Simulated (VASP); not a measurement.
A periodic (001) film of AlP (zinc blende) under uniaxial in-plane strain along a face diagonal of the cubic cell, the other in-plane axis held at its unstrained length, normal axis and ions relaxed with LDA. Gaps from LDA in VASP (PAW), over mesh and path in the film cell's folded zone.

| strain (%) | gap (eV) |
|---|---|
| -1 | 1.337 |
| +1 | 1.335 |

Question: Take the line through the two rows and predict the gap at -2 %.

Answer: The slope is -0.001 eV per cent, which gives 1.336 + (-0.001)(-2) = 1.34 eV. The run gave 1.24 eV, -0.10 eV from the line, so the dependence isn't linear over this range; the two rows lie on opposite sides of a kink at zero strain. Strain of either sign splits the degenerate valence-band top and the conduction valleys, so different states form the band edges under compression and under tension, and the nearly flat line is not the slope on either side.

The compound is AlP in the zinc blende structure.
